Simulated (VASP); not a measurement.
# CaCd2 (P-3m1) in VASP: single point with r2SCAN

Aim: the single point of CaCd2 with r2SCAN.

All numbers are computed with VASP 6.6.1; they aren't measurements. Logs are shortened: lines on timing, memory, paths and dates and some standing lists are left out, and cuts for length are marked.

### Step 1. The cell of the first run

The structure is trigonal, space group P-3m1 (No. 164). The conventional cell has a = 3.862 Å, b = 3.862 Å, c = 5.999 Å, α = 90.00°, β = 90.00°, γ = 120.00°. Within 4.1 Å of Ca (site symmetry -3m) lie 6 Cd at 3.10 Å and 6 Ca at 3.86 Å. Cd (site symmetry 3m) has 3 Cd at 2.80 Å and 3 Ca at 3.10 Å within 3.7 Å.

### Step 2. Single point, r2SCAN

Contents of POSCAR:

```
CaCd2
1.0
    1.9308029528      3.3442488137      0.0000000000
   -1.9308029528      3.3442488137      0.0000000000
    0.0000000000      0.0000000000      5.9992820000
Ca Cd
1 2
Direct
    0.0000000000      0.0000000000      0.0000000000
    0.3333333333      0.3333333333      0.3590581147
    0.6666666667      0.6666666667      0.6409418853
```

Contents of INCAR.step1:

```
  ALGO = Normal
  EDIFF = 1E-4
  ENCUT = 520
  GGA = PE
  ISMEAR = -1
  LASPH = T
  LCHARG = F
  LREAL = F
  LWAVE = T
  NBANDS = 24
  NELM = 100
  PREC = Accurate
  SIGMA = 0.1
```

Contents of INCAR.step2:

```
  ALGO = Normal
  EDIFF = 1E-6
  ENCUT = 520
  ISIF = 2
  ISMEAR = -1
  ISTART = 1
  LASPH = T
  LCHARG = F
  LMIXTAU = T
  LREAL = F
  LWAVE = F
  METAGGA = R2SCAN
  NBANDS = 24
  NELM = 100
  PREC = Accurate
  SIGMA = 0.1
```

Contents of KPOINTS:

```
k-points
0
Gamma
  9 9 6
```

Potentials or basis: VASP PAW PBE potentials, release 64 (Ca_sv, Cd).

Started as:

```sh
$ cat potpaw_PBE.64/Ca_sv/POTCAR potpaw_PBE.64/Cd/POTCAR > POTCAR
$ cp INCAR.step1 INCAR
$ mpirun -np 1 vasp_std > vasp.out
$ cp INCAR.step2 INCAR
$ mpirun -np 1 vasp_std > vasp.out
```

OUTCAR:

```text
EDIFF = 1E-6
   ENCUT = 520
   ISIF = 2
   ISMEAR = -1
   ISTART = 1
   LASPH = T
   LREAL = F
   METAGGA = R2SCAN
   NELM = 100
   PREC = Accurate

 ion  position               nearest neighbor table
   1  0.000  0.000  0.000-   2 3.10   3 3.10   3 3.10   3 3.10   2 3.10   2 3.10
   2  0.333  0.333  0.359-   3 2.80   3 2.80   3 2.80   1 3.10   1 3.10   1 3.10
   3  0.667  0.667  0.641-   2 2.80   2 2.80   2 2.80   1 3.10   1 3.10   1 3.10

  LATTYP: Found a hexagonal cell.
 ALAT       =     3.8616059056
 C/A-ratio  =     1.5535717902

  Lattice vectors:

 A1 = (   1.9308029528,  -3.3442488137,   0.0000000000)
 A2 = (   1.9308029528,   3.3442488137,   0.0000000000)
 A3 = (   0.0000000000,   0.0000000000,   5.9992820000)

Analysis of symmetry for initial positions (statically):
=====================================================================
 Subroutine PRICEL returns:
 Original cell was already a primitive cell.

 Routine SETGRP: Setting up the symmetry group for a
 hexagonal supercell.

 Subroutine GETGRP returns: Found 12 space group operations
 (whereof 12 operations were pure point group operations)
 out of a pool of 24 trial point group operations.

The static configuration has the point symmetry D_3d.

Analysis of symmetry for dynamics (positions and initial velocities):
=====================================================================
 Subroutine PRICEL returns:
 Original cell was already a primitive cell.

 Routine SETGRP: Setting up the symmetry group for a
 hexagonal supercell.

 Subroutine GETGRP returns: Found 12 space group operations
 (whereof 12 operations were pure point group operations)
 out of a pool of 24 trial point group operations.

The dynamic configuration has the point symmetry D_3d.

 Subroutine INISYM returns: Found 12 space group operations
 (whereof 12 operations are pure point group operations),
 and found     1 'primitive' translations

----------------------------------------------------------------------------------------

                                     Primitive cell

  volume of cell :      77.4758
[... 82 lines left out ...]
   PREC   = accura    normal or accurate (medium, high low for compatibility)
   ISTART =      1    job   : 0-new  1-cont  2-samecut
   ICHARG =      0    charge: 1-file 2-atom 10-const
   ISPIN  =      1    spin polarized calculation?
   LNONCOLLINEAR =      F non collinear calculations
   LSORBIT =      F    spin-orbit coupling
   LASPH  =      T    aspherical Exc in radial PAW
   ENCUT  =  520.0 eV  38.22 Ry    6.18 a.u.   7.18  7.18 11.15*2*pi/ulx,y,z
   NELM   =    100;   NELMIN=  2; NELMDL=  0     # of ELM steps
   EDIFF  = 0.1E-05   stopping-criterion for ELM
   LREAL  =      F    real-space projection
   EDIFFG = 0.1E-04   stopping-criterion for IOM
   NSW    =      0    number of steps for IOM
   IBRION =     -1    ionic relax: 0-MD 1-quasi-New 2-CG
   NFREE  =      0    steps in history (QN), initial steepest desc. (CG)
   ISIF   =      2    stress and relaxation
   ISYM   =      2    0-nonsym 1-usesym 2-fastsym
   POTIM  = 0.5000    time-step for ionic-motion
   TEBEG  =    0.0;   TEEND  =   0.0 temperature during run
   PSTRESS=    0.0 pullay stress
   NELECT =      34.0000    total number of electrons
   NUPDOWN=      -1.0000    fix difference up-down
   EMIN   =  10.00;   EMAX   =-10.00  energy-range for DOS
   EFERMI =   0.00;   METHOD = LEGACY
   ISMEAR =    -1;   SIGMA  =   0.10  broadening in eV -4-tet -1-fermi 0-gaus
   EFERMI_NEDOS =   21; number of points for ismear=-14 and -15
   IALGO  =     38    algorithm
   IMIX   =      4    mixing-type and parameters
     AMIX     =   0.40;   BMIX     =  1.00
     AMIX_MAG =   1.60;   BMIX_MAG =  1.00
  volume/ion in A,a.u.               =      25.83       174.28
  Fermi-wavevector in a.u.,A,eV,Ry     =   1.244073  2.350957 21.057977  1.547718
  Thomas-Fermi vector in A             =   2.378356
   LORBIT       =      0    0 simple, 1 ext, 2 COOP (PROOUT), +10 PAW based schemes
   METAGGA = R2SCAN    functional components
   LHFCALC =     F    Hartree Fock is set to
   AEXX    =    0.0000 exact exchange contribution
   IVDW    =     0    specifies the selected vdW correction
   LEPSILON=     F    determine dielectric tensor
   LRPA    =     F    only Hartree local field effects (RPA)
 non-spin polarized calculation
  energy-cutoff  :      520.00
  volume of cell :       77.48
 maximum number of plane-waves:      2106
 NGX is ok and might be reduce to    30
   NGX = 15   NGY = 15   NGZ = 23

 number of electron      34.0000009 magnetization

 Free energy of the ion-electron system (eV)
  ---------------------------------------------------
  ext. energy  EPLUGINS =         0.00000000
  ---------------------------------------------------
  free energy    TOTEN  =       -47.38937407 eV

  energy without entropy =      -47.33124924  energy(sigma->0) =      -47.36031165

 E-fermi :   2.6495     XC(G=0): -10.4688

 val. band max:        2.6451882214   @ k =   0.4444   0.0000   0.3333
 cond. band min:       2.6531964619   @ k =   0.3333  -0.4444   0.1667
 fundamental gap:      0.0080082405
 Fermi energy:         2.6495006578

 k-point     1 :       0.0000    0.0000    0.0000
  band No.  band energies     occupation
      1     -40.3989      2.00000
      2     -20.6055      2.00000
      3     -20.4779      2.00000
      4     -20.4778      2.00000
      5      -7.3605      2.00000
      6      -7.3605      2.00000
[... 637 lines left out ...]
     23       7.1440      0.00000
     24       8.3028      0.00000

 [... further k-points ...]

------------------------ aborting loop because EDIFF is reached ----------------------------------------

  FORCE on cell =-STRESS in cart. coord.  units (eV):
  Direction    XX          YY          ZZ          XY          YZ          ZX
  --------------------------------------------------------------------------------------
  -------------------------------------------------------------------------------------
  Total        2.4250308      2.4250308      3.2633340      0.0000000      0.0000000      0.0000000
  in kB       50.1489716     50.1489716     67.4848521      0.0000000      0.0000000      0.0000000
  external PRESSURE =      55.9275985 kB  Pullay stress =       0.0000000 kB

 VOLUME and BASIS-vectors are now :
 -----------------------------------------------------------------------------
  energy-cutoff  :      520.00
  volume of cell :       77.48
      direct lattice vectors                 reciprocal lattice vectors
     1.930802953  3.344248814  0.000000000     0.258959621  0.149510407  0.000000000
    -1.930802953  3.344248814  0.000000000    -0.258959621  0.149510407  0.000000000
     0.000000000  0.000000000  5.999282000     0.000000000  0.000000000  0.166686613

 POSITION                                       TOTAL-FORCE (eV/Angst)
 -----------------------------------------------------------------------------------
      0.00000      0.00000      0.00000        -0.000000      0.000000      0.000000
      0.00000      2.22950      2.15409        -0.000000      0.000000     -0.029760
      0.00000      4.45900      3.84519         0.000000     -0.000000      0.029760
 -----------------------------------------------------------------------------------
    total drift:                                0.000000      0.000000     -0.000000

  FREE ENERGIE OF THE ION-ELECTRON SYSTEM (eV)
  ---------------------------------------------------
  free  energy   TOTEN  =       -47.3893740661 eV

  energy  without entropy=      -47.3312492350  energy(sigma->0) =      -47.36031165
```

OUTCAR.step1:

```text
EDIFF = 1E-4
   ENCUT = 520
   GGA = PE
   ISMEAR = -1
   LASPH = T
[... 873 lines left out ...]
      0.00000      0.00000      0.00000         0.000000     -0.000000      0.000000
      0.00000      2.22950      2.15409         0.000000     -0.000000     -0.204841
      0.00000      4.45900      3.84519        -0.000000      0.000000      0.204841
 -----------------------------------------------------------------------------------
    total drift:                                0.000000      0.000000     -0.000000

  FREE ENERGIE OF THE ION-ELECTRON SYSTEM (eV)
  ---------------------------------------------------
  free  energy   TOTEN  =        -3.5612189873 eV

  energy  without entropy=       -3.5010448575  energy(sigma->0) =       -3.53113192
```

OSZICAR.step1:

```text
N       E                     dE             d eps       ncg     rms          rms(c)
DAV:   1     0.275224260600E+03    0.27522E+03   -0.17394E+04  2976   0.139E+03
DAV:   2     0.453879812711E+01   -0.27069E+03   -0.26163E+03  3296   0.378E+02
DAV:   3    -0.398088322959E+01   -0.85197E+01   -0.84450E+01  4360   0.721E+01
DAV:   4    -0.420748713632E+01   -0.22660E+00   -0.22648E+00  3776   0.747E+00
DAV:   5    -0.421015673663E+01   -0.26696E-02   -0.26694E-02  3936   0.773E-01    0.410E+00
DAV:   6    -0.356217203663E+01    0.64798E+00   -0.26659E+00  3504   0.102E+01    0.359E+00
DAV:   7    -0.356419081853E+01   -0.20188E-02   -0.99345E-02  3240   0.193E+00    0.207E+00
DAV:   8    -0.356128219017E+01    0.29086E-02   -0.12029E-02  3128   0.989E-01    0.204E-01
DAV:   9    -0.356121898726E+01    0.63203E-04   -0.93760E-04  4352   0.206E-01
   1 F= -.35612190E+01 E0= -.35311319E+01  d E =-.601741E-01
```

It took 12 min on 1 thread of AMD EPYC, shared host; peak memory 0.25 GiB.

Results:

| Quantity | Value |
| --- | --- |
| Free energy | -47.3894 eV |
| Pressure | 5.6 GPa |
| Largest force | 0.030 eV/Å |
| Band gap on the k mesh | zero (bands 17 and 18 overlap by 2.93 eV) |

Forces on the atoms (eV/Å):
```
Ca   0.000  0.000  0.000
Cd   0.000  0.000 -0.030
Cd   0.000  0.000  0.030
```

Stress tensor (GPa, compression positive):
```
5.01 0.00 0.00
0.00 5.01 0.00
0.00 0.00 6.75
```

Levels at points of the mesh, in eV from the Fermi level:
```csv
k point,band 14,band 15,band 16,band 17,band 18,band 19,band 20,band 21
"(0.00, 0.00, 0.00)",-8.69,-7.67,-2.39,-1.65,2.81,2.81,3.74,4.14
"(0.00, 0.00, 0.50)",-8.72,-7.13,-4.86,1.99,2.87,3.06,3.06,4.12
```

Caveat: the cell stands under pressure; the PAW data sets were made with another functional, which shifts forces and pressure a little.
